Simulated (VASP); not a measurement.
Here is the system:

```
Ge
1.0
   11.56740     0.00000     0.00000
    0.00000    11.56740     0.00000
    0.00000     0.00000    11.56740
Ge
65
Direct
  0.50000   0.00000   0.00000
  0.62500   0.12500   0.12500
  0.75000   0.25000   0.00000
  0.87500   0.37500   0.12500
  0.75000   0.00000   0.25000
  0.87500   0.12500   0.37500
  0.00000   0.00000   0.00000
  0.12500   0.12500   0.12500
  0.25000   0.25000   0.00000
  0.37401   0.37355   0.12512
  0.50000   0.50000   0.00000
  0.62500   0.62500   0.12500
  0.75000   0.75000   0.00000
  0.87500   0.87500   0.12500
  0.25000   0.00000   0.25000
  0.37125   0.12086   0.37193
  0.49785   0.24619   0.25377
  0.62541   0.37913   0.37851
  0.75000   0.50000   0.25000
  0.87500   0.62500   0.37500
  0.50000   0.00000   0.50000
  0.62500   0.12500   0.62500
  0.75000   0.25000   0.50000
  0.87500   0.37500   0.62500
  0.75000   0.00000   0.75000
  0.87500   0.12500   0.87500
  0.00000   0.50000   0.00000
  0.12500   0.62500   0.12500
  0.25000   0.75000   0.00000
  0.37500   0.87500   0.12500
  0.00000   0.25000   0.25000
  0.12604   0.37293   0.37655
  0.24725   0.50198   0.25104
  0.37594   0.62669   0.37536
  0.50000   0.75000   0.25000
  0.62500   0.87500   0.37500
  0.00000   0.00000   0.50000
  0.12500   0.12500   0.62500
  0.25351   0.24929   0.50046
  0.37607   0.37914   0.62646
  0.49953   0.49756   0.50341
  0.62500   0.62500   0.62500
  0.75000   0.75000   0.50000
  0.87500   0.87500   0.62500
  0.25000   0.00000   0.75000
  0.37500   0.12500   0.87500
  0.50000   0.25000   0.75000
  0.62500   0.37500   0.87500
  0.75000   0.50000   0.75000
  0.87500   0.62500   0.87500
  0.00000   0.75000   0.25000
  0.12500   0.87500   0.37500
  0.00000   0.50000   0.50000
  0.12500   0.62500   0.62500
  0.25000   0.75000   0.50000
  0.37500   0.87500   0.62500
  0.00000   0.25000   0.75000
  0.12500   0.37500   0.87500
  0.25000   0.50000   0.75000
  0.37500   0.62500   0.87500
  0.50000   0.75000   0.75000
  0.62500   0.87500   0.87500
  0.00000   0.75000   0.75000
  0.12500   0.87500   0.87500
  0.37608   0.37745   0.37539
```

All values below come from PBE GGA, VASP's PBE PAW potentials (set 64) (plane waves; VASP 6.6.1). Settings: PREC = Normal, LREAL = Auto, ISYM = 0, EDIFF = 1E-5, 400 eV cut-off, 1×1×1 Γ-centred mesh, Gaussian smearing of 0.050 eV, potentials Ge.

The supercell is sampled at Γ alone, which is coarse: total energies, pressure and levels can be off, energies of defects by several tenths of an eV.

Problem. The ions are relaxed. What does this cell relax into?

Solution. 
```
Ge
1.0
   11.56740     0.00000     0.00000
    0.00000    11.56740     0.00000
    0.00000     0.00000    11.56740
Ge
65
Direct
  0.49833   0.99814   0.99934
  0.63164   0.11985   0.11855
  0.75076   0.24933   0.99971
  0.87594   0.37554   0.12366
  0.75083   0.99808   0.25166
  0.87594   0.12582   0.37439
  0.99866   0.99871   0.00084
  0.12481   0.12471   0.12337
  0.24668   0.24686   0.99947
  0.37557   0.37565   0.11807
  0.50104   0.50077   0.99935
  0.62648   0.62625   0.12368
  0.74878   0.74883   0.00116
  0.87537   0.87552   0.12300
  0.24695   0.99704   0.24877
  0.37565   0.11992   0.37430
  0.50404   0.24307   0.24613
  0.63226   0.37579   0.37459
  0.75084   0.50083   0.24912
  0.87593   0.62633   0.37449
  0.50119   0.99708   0.50288
  0.62648   0.12485   0.62504
  0.75058   0.24696   0.50325
  0.87585   0.37574   0.62466
  0.74887   0.99879   0.75109
  0.87574   0.12459   0.87409
  0.99768   0.49845   0.99945
  0.11948   0.63198   0.11823
  0.24954   0.75055   0.99941
  0.37574   0.87584   0.12325
  0.99766   0.24719   0.24898
  0.12084   0.37565   0.37461
  0.24299   0.50468   0.24578
  0.37578   0.63293   0.37437
  0.50123   0.75116   0.24885
  0.62701   0.87582   0.37442
  0.99749   0.99781   0.50057
  0.12013   0.12008   0.63022
  0.24445   0.24373   0.50644
  0.37601   0.37607   0.63010
  0.50441   0.50499   0.50724
  0.63208   0.63218   0.63071
  0.75099   0.75064   0.50057
  0.87601   0.87608   0.62537
  0.24953   0.99763   0.75275
  0.37572   0.12582   0.87422
  0.50136   0.24725   0.75277
  0.62694   0.37565   0.87448
  0.75078   0.49852   0.75234
  0.87558   0.62717   0.87464
  0.99757   0.75063   0.25157
  0.12520   0.87582   0.37437
  0.99750   0.50099   0.50306
  0.12494   0.62655   0.62524
  0.24662   0.75094   0.50331
  0.37570   0.87590   0.62479
  0.99742   0.24944   0.75258
  0.12534   0.37561   0.87436
  0.24699   0.50113   0.75296
  0.37583   0.62645   0.87445
  0.49836   0.75076   0.75245
  0.62699   0.87562   0.87472
  0.99883   0.74912   0.75120
  0.12481   0.87584   0.87425
  0.37623   0.37705   0.37425
```

Problem. How much energy does the relaxation gain?

Solution. The energy (σ→0) changes by -9.4 meV/atom, in 14 ionic steps.

The cell is a supercell with a defect, built from Ge (diamond): Ge_i. The run is not spin-polarised, so no state with unpaired spins was tried.
